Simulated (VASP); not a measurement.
Calculation: PBE GGA, VASP's PBE PAW potentials (set 64) (plane waves; VASP 6.6.1).

The input files of a VASP run:

INCAR:
```
ALGO  =  Normal
EDIFF  =  1E-7
ENCUT  =  520
GGA  =  PE
ISIF  =  2
ISMEAR  =  1
LASPH  =  .True.
LCHARG  =  .False.
LMAXMIX  =  6
LREAL  =  .False.
LWAVE  =  .False.
NELM  =  100
PREC  =  Accurate
SIGMA  =  0.1
SYSTEM  =  HgSe
```

File POSCAR:
```
HgSe
1
    0.0000000000     3.1657524942     3.1657524942
    3.1657524942     0.0000000000     3.1657524942
    3.1657524942     3.1657524942     0.0000000000
Hg Se
1 1
Direct
  0.0000000000   0.0000000000   0.0000000000
  0.2500000000   0.2500000000   0.2500000000
```

### KPOINTS
```
Automatic
0
Gamma
10 10 10
0 0 0
```

POTCAR, in this order: Hg Se (PBE.64 set). Program: vasp_std.

Unless said otherwise, spin-orbit coupling is left out, though it shifts the bands of the heavy elements here.

Problem. Predict the energy per atom (σ→0), pressure, band gap (on the k-mesh).

Solution. 
```json
{
  "energy per atom (σ→0)": "-2.041 eV/atom",
  "band gap (on the k-mesh)": "none (metal, semimetal or under 0.01 eV)",
  "pressure": "-1.17 GPa"
}
```

**OSZICAR**
```
...
DAV:   8    -0.408258197635E+01    0.62675E-03   -0.12694E-02  1267   0.158E+00    0.184E-01
DAV:   9    -0.408244357906E+01    0.13840E-03   -0.19647E-03  1432   0.664E-01    0.634E-02
DAV:  10    -0.408245234817E+01   -0.87691E-05   -0.19049E-04  1282   0.191E-01    0.338E-02
DAV:  11    -0.408247036254E+01   -0.18014E-04   -0.54259E-05  1297   0.832E-02    0.126E-02
DAV:  12    -0.408246794337E+01    0.24192E-05   -0.10940E-05  1297   0.469E-02    0.529E-03
DAV:  13    -0.408246821499E+01   -0.27162E-06   -0.16356E-06  1262   0.867E-03    0.239E-03
DAV:  14    -0.408246815074E+01    0.64248E-07   -0.94679E-08  1035   0.285E-03
   1 F= -.40824682E+01 E0= -.40825295E+01  d E =0.184159E-03
```

The compound is HgSe in the zinc blende structure. This cell is one point of a volume scan, at 1.03 of the reference volume.
